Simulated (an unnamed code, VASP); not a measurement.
## Ta3W5N3 (W(100) on TaN(100), film 14.3 A thick) in two plane-wave programs

Wanted: the spread between two codes on one cell, functional and k mesh. The cell is taken from a series of runs on this material, whose earlier steps may have relaxed, scaled, displaced or heated it; both programs get it as it stands.

Program: the unnamed code. Level of theory: plane waves, with VASP 6.6.1 beside it; PBE. Results are calculated unless marked as measured.

## (1) Set-up

The cell holds 88 atoms: 24 N, 24 Ta and 40 W. Cell: a = 4.420 Å, b = 8.840 Å, c = 41.532 Å, α = 90.0°, β = 90.0°, γ = 90.0°. It derives from TaN. As first built, before any earlier steps moved the atoms or strained the cell (in the runner's words): W(100) slab, 5 repeats (14.3 A between outer planes), strained in the plane by up to 1.9 % to a cell of 39 A^2 of TaN(100) (3 repeats);, lowest layers held; starting gap 2.15 A. Of 2 lateral registries the lowest after a short relaxation was kept. Relaxed with the MACE-MP-0b2 potential. Lattice constants are starting values near those of PBE. Vacuum lies along c.

As a file:

```cif
data_structure
_symmetry_space_group_name_H-M 'P 1'
_symmetry_Int_Tables_number 1
_cell_length_a 4.4200
_cell_length_b 8.8400
_cell_length_c 41.5325
_cell_angle_alpha 90.000
_cell_angle_beta 90.000
_cell_angle_gamma 90.000
_cell_volume 1622.79
loop_
_atom_site_label
_atom_site_type_symbol
_atom_site_fract_x
_atom_site_fract_y
_atom_site_fract_z
_atom_site_occupancy
N1 N 0.00200 0.49925 0.16971 1
N2 N 0.49851 0.49730 0.22166 1
N3 N 0.01832 0.48722 0.27666 1
N4 N 0.47621 0.48597 0.32645 1
N5 N 0.01149 0.49387 0.38507 1
N6 N 0.50254 0.49958 0.43238 1
N7 N 0.50089 0.75302 0.16850 1
N8 N 0.00585 0.75258 0.22199 1
N9 N 0.48049 0.76202 0.27618 1
N10 N 0.02506 0.76177 0.32671 1
N11 N 0.49234 0.75359 0.38481 1
N12 N 0.00028 0.74788 0.43237 1
N13 N 0.00824 0.99903 0.16798 1
N14 N 0.50157 0.00169 0.22213 1
N15 N 0.02023 0.98673 0.27667 1
N16 N 0.47489 0.98599 0.32683 1
N17 N 0.01064 0.99388 0.38495 1
N18 N 0.50222 0.99955 0.43241 1
N19 N 0.49442 0.25164 0.16856 1
N20 N 0.01013 0.24665 0.22175 1
N21 N 0.48313 0.26192 0.27634 1
N22 N 0.02408 0.26171 0.32664 1
N23 N 0.49098 0.25380 0.38496 1
N24 N 0.99999 0.24796 0.43243 1
Ta25 Ta 0.49886 0.50025 0.16930 1
Ta26 Ta 0.99589 0.49866 0.22184 1
Ta27 Ta 0.52060 0.51252 0.27482 1
Ta28 Ta 0.98051 0.50948 0.32998 1
Ta29 Ta 0.51302 0.50451 0.37879 1
Ta30 Ta 0.00221 0.49816 0.43995 1
Ta31 Ta 0.00707 0.74931 0.16831 1
Ta32 Ta 0.50046 0.75080 0.22188 1
Ta33 Ta 0.97860 0.73618 0.27519 1
Ta34 Ta 0.52045 0.73769 0.32932 1
Ta35 Ta 0.98956 0.74252 0.37886 1
Ta36 Ta 0.50032 0.74925 0.43988 1
Ta37 Ta 0.49368 0.00197 0.16845 1
Ta38 Ta 0.99729 0.99945 0.22276 1
Ta39 Ta 0.52207 0.01221 0.27543 1
Ta40 Ta 0.97959 0.00974 0.32988 1
Ta41 Ta 0.51282 0.00531 0.37887 1
Ta42 Ta 0.00199 0.99817 0.43992 1
Ta43 Ta 0.99780 0.25185 0.16841 1
Ta44 Ta 0.48943 0.24736 0.22197 1
Ta45 Ta 0.97970 0.23674 0.27500 1
Ta46 Ta 0.51961 0.23811 0.32967 1
Ta47 Ta 0.98888 0.24303 0.37892 1
Ta48 Ta 0.50011 0.24947 0.43992 1
W49 W 0.50122 0.49891 0.50855 1
W50 W 0.00090 0.49885 0.54657 1
W51 W 0.50056 0.49887 0.58588 1
W52 W 0.00025 0.49892 0.62449 1
W53 W 0.50002 0.49892 0.66359 1
W54 W 0.99918 0.49894 0.70240 1
W55 W 0.49927 0.49900 0.74142 1
W56 W 0.99606 0.49906 0.78020 1
W57 W 0.49161 0.49907 0.81925 1
W58 W 0.94383 0.49921 0.85610 1
W59 W 0.00076 0.74868 0.50852 1
W60 W 0.50068 0.74881 0.54657 1
W61 W 0.00043 0.74888 0.58588 1
W62 W 0.50017 0.74890 0.62449 1
W63 W 0.99976 0.74891 0.66359 1
W64 W 0.49985 0.74894 0.70240 1
W65 W 0.99931 0.74900 0.74142 1
W66 W 0.50204 0.74906 0.78019 1
W67 W 0.00662 0.74910 0.81925 1
W68 W 0.55430 0.74900 0.85607 1
W69 W 0.50124 0.99891 0.50854 1
W70 W 0.00098 0.99879 0.54657 1
W71 W 0.50064 0.99888 0.58588 1
W72 W 0.00031 0.99890 0.62449 1
W73 W 0.50006 0.99892 0.66359 1
W74 W 0.99922 0.99894 0.70240 1
W75 W 0.49930 0.99900 0.74142 1
W76 W 0.99609 0.99905 0.78020 1
W77 W 0.49168 0.99908 0.81925 1
W78 W 0.94389 0.99919 0.85610 1
W79 W 0.00071 0.24864 0.50856 1
W80 W 0.50073 0.24883 0.54659 1
W81 W 0.00048 0.24885 0.58588 1
W82 W 0.50021 0.24891 0.62449 1
W83 W 0.99978 0.24891 0.66360 1
W84 W 0.49986 0.24895 0.70240 1
W85 W 0.99931 0.24900 0.74142 1
W86 W 0.50203 0.24907 0.78019 1
W87 W 0.00658 0.24910 0.81925 1
W88 W 0.55426 0.24907 0.85607 1
```

## (2) VASP: single point, PBE

A single point takes one fixed geometry, so differences don't come from the geometry; what else differs is listed under the comparison.

Lines of VASP's logs that name or quote its potential files are left out.

File INCAR:

```
SYSTEM = Ta3W5N3
PREC = Accurate
ENCUT = 520
EDIFF = 1E-06
NELM = 120
ISMEAR = -1
SIGMA = 0.1
LREAL = Auto
ALGO = Normal
GGA = PE
NBANDS = 376
LASPH = .TRUE.
LORBIT = 11
LWAVE = .FALSE.
LCHARG = .FALSE.
ISIF = 2
GGA_COMPAT = .FALSE.
KPAR = 4
```

File POSCAR:

```
Ta3W5N3
1.0
    4.4200000000      0.0000000000      0.0000000000
    0.0000000000      8.8400000000      0.0000000000
    0.0000000000      0.0000000000     41.5325000000
N Ta W
24 24 40
Direct
    0.0020000000      0.4992500000      0.1697100000
    0.4985100000      0.4973000000      0.2216600000
    0.0183200000      0.4872200000      0.2766600000
    0.4762100000      0.4859700000      0.3264500000
    0.0114900000      0.4938700000      0.3850700000
    0.5025400000      0.4995800000      0.4323800000
    0.5008900000      0.7530200000      0.1685000000
    0.0058500000      0.7525800000      0.2219900000
    0.4804900000      0.7620200000      0.2761800000
    0.0250600000      0.7617700000      0.3267100000
    0.4923400000      0.7535900000      0.3848100000
    0.0002800000      0.7478800000      0.4323700000
    0.0082400000      0.9990300000      0.1679800000
    0.5015700000      0.0016900000      0.2221300000
    0.0202300000      0.9867300000      0.2766700000
    0.4748900000      0.9859900000      0.3268300000
    0.0106400000      0.9938800000      0.3849500000
    0.5022200000      0.9995500000      0.4324100000
    0.4944200000      0.2516400000      0.1685600000
    0.0101300000      0.2466500000      0.2217500000
    0.4831300000      0.2619200000      0.2763400000
    0.0240800000      0.2617100000      0.3266400000
    0.4909800000      0.2538000000      0.3849600000
    0.9999900000      0.2479600000      0.4324300000
    0.4988600000      0.5002500000      0.1693000000
    0.9958900000      0.4986600000      0.2218400000
    0.5206000000      0.5125200000      0.2748200000
    0.9805100000      0.5094800000      0.3299800000
    0.5130200000      0.5045100000      0.3787900000
    0.0022100000      0.4981600000      0.4399500000
    0.0070700000      0.7493100000      0.1683100000
    0.5004600000      0.7508000000      0.2218800000
    0.9786000000      0.7361800000      0.2751900000
    0.5204500000      0.7376900000      0.3293200000
    0.9895600000      0.7425200000      0.3788600000
    0.5003200000      0.7492500000      0.4398800000
    0.4936800000      0.0019700000      0.1684500000
    0.9972900000      0.9994500000      0.2227600000
    0.5220700000      0.0122100000      0.2754300000
    0.9795900000      0.0097400000      0.3298800000
    0.5128200000      0.0053100000      0.3788700000
    0.0019900000      0.9981700000      0.4399200000
    0.9978000000      0.2518500000      0.1684100000
    0.4894300000      0.2473600000      0.2219700000
    0.9797000000      0.2367400000      0.2750000000
    0.5196100000      0.2381100000      0.3296700000
    0.9888800000      0.2430300000      0.3789200000
    0.5001100000      0.2494700000      0.4399200000
    0.5012200000      0.4989100000      0.5085500000
    0.0009000000      0.4988500000      0.5465700000
    0.5005600000      0.4988700000      0.5858800000
    0.0002500000      0.4989200000      0.6244900000
    0.5000200000      0.4989200000      0.6635900000
    0.9991800000      0.4989400000      0.7024000000
    0.4992700000      0.4990000000      0.7414200000
    0.9960600000      0.4990600000      0.7802000000
    0.4916100000      0.4990700000      0.8192500000
    0.9438300000      0.4992100000      0.8561000000
    0.0007600000      0.7486800000      0.5085200000
    0.5006800000      0.7488100000      0.5465700000
    0.0004300000      0.7488800000      0.5858800000
    0.5001700000      0.7489000000      0.6244900000
    0.9997600000      0.7489100000      0.6635900000
    0.4998500000      0.7489400000      0.7024000000
    0.9993100000      0.7490000000      0.7414200000
    0.5020400000      0.7490600000      0.7801900000
    0.0066200000      0.7491000000      0.8192500000
    0.5543000000      0.7490000000      0.8560700000
    0.5012400000      0.9989100000      0.5085400000
    0.0009800000      0.9987900000      0.5465700000
    0.5006400000      0.9988800000      0.5858800000
    0.0003100000      0.9989000000      0.6244900000
    0.5000600000      0.9989200000      0.6635900000
    0.9992200000      0.9989400000      0.7024000000
    0.4993000000      0.9990000000      0.7414200000
    0.9960900000      0.9990500000      0.7802000000
    0.4916800000      0.9990800000      0.8192500000
    0.9438900000      0.9991900000      0.8561000000
    0.0007100000      0.2486400000      0.5085600000
    0.5007300000      0.2488300000      0.5465900000
    0.0004800000      0.2488500000      0.5858800000
    0.5002100000      0.2489100000      0.6244900000
    0.9997800000      0.2489100000      0.6636000000
    0.4998600000      0.2489500000      0.7024000000
    0.9993100000      0.2490000000      0.7414200000
    0.5020300000      0.2490700000      0.7801900000
    0.0065800000      0.2491000000      0.8192500000
    0.5542600000      0.2490700000      0.8560700000
```

File KPOINTS:

```
Automatic mesh
0
Gamma
5 2 1
0 0 0
```

The projector-augmented-wave data sets are N, Ta_pv and W (PBE family, release 64).

Launch:

```
mpirun -np 8 vasp_std
```

Numbers of over 12 decimals in the logs are rounded to 6 here.

The program printed:

```text
[banner, memory and clock lines left out]
running    8 mpi-ranks, on    1 nodes
[...]
|                                                                             |
|           W    W    AA    RRRRR   N    N  II  N    N   GGGG   !!!           |
|           W    W   A  A   R    R  NN   N  II  NN   N  G    G  !!!           |
|           W    W  A    A  R    R  N N  N  II  N N  N  G       !!!           |
|           W WW W  AAAAAA  RRRRR   N  N N  II  N  N N  G  GGG   !            |
|           WW  WW  A    A  R   R   N   NN  II  N   NN  G    G                |
|           W    W  A    A  R    R  N    N  II  N    N   GGGG   !!!           |
|                                                                             |
|     For optimal performance we recommend to set                             |
|       NCORE = 2 up to number-of-cores-per-socket                            |
|     NCORE specifies how many cores store one orbital (NPAR=cpu/NCORE).      |
|     This setting can greatly improve the performance of VASP for DFT.       |
|     The default, NCORE=1 might be grossly inefficient on modern             |
|     multi-core architectures or massively parallel machines. Do your        |
|     Unfortunately you need to use the default for GW and RPA                |
|     calculations (for HF NCORE is supported but not extensively tested      |
|     yet).                                                                   |
|                                                                             |

 LDA part: xc-table for (Slater+PW92), standard interpolation
 POSCAR, INCAR and KPOINTS ok, starting setup
[...]
entering main loop
       N       E                     dE             d eps       ncg     rms          rms(c)
DAV:   1     0.527882250967E+04    0.52788E+04   -0.31381E+05  4992   0.156E+03
DAV:   2    -0.529634756053E+03   -0.58085E+04   -0.55899E+04  5128   0.451E+02
DAV:   3    -0.110843243118E+04   -0.57880E+03   -0.56433E+03  6536   0.121E+02
DAV:   4    -0.113594130546E+04   -0.27509E+02   -0.26709E+02  5904   0.238E+01
[...]
DAV:  67    -0.102534977602E+04   -0.13356E-05   -0.19687E-07  2752   0.846E-04    0.831E-04
DAV:  68    -0.102534977743E+04   -0.14085E-05   -0.15497E-07  2776   0.431E-04    0.585E-04
DAV:  69    -0.102534977804E+04   -0.61036E-06   -0.61533E-08  2560   0.349E-04
   1 F= -.10253498E+04 E0= -.10246091E+04  d E =-.148127E+01
```

Hardware: 8 MPI ranks of AMD EPYC 9R45 (Zen 5), shared host.

OUTCAR, selected parts (step 2):

```text
  FREE ENERGIE OF THE ION-ELECTRON SYSTEM (eV)
  ---------------------------------------------------
  free  energy   TOTEN  =     -1025.3497780396 eV

  energy  without entropy=    -1023.8685073940  energy(sigma->0) =    -1024.60914272
```

This run has no spin polarisation, so a moment on W, if there is one, isn't seen. The data set W keeps the semicore shell frozen, which is cheaper and a little less accurate.

(Part 1 of 2 ends here.)

[Lines on the potential files, build, host, timing and source positions are cut from VASP's logs without a mark.]

[Logs are printed without paths, hosts, clocks, repeated set-up lines and the standing remarks that a program may print on its own settings, such as how far it seeks lower states.]

[Hosts, paths, dates, database ids (printed as entryN), source tags and the programs' standing remarks are cut or masked in the printed files.]

[VASP runs that did not converge can be left out without a line of their own.]
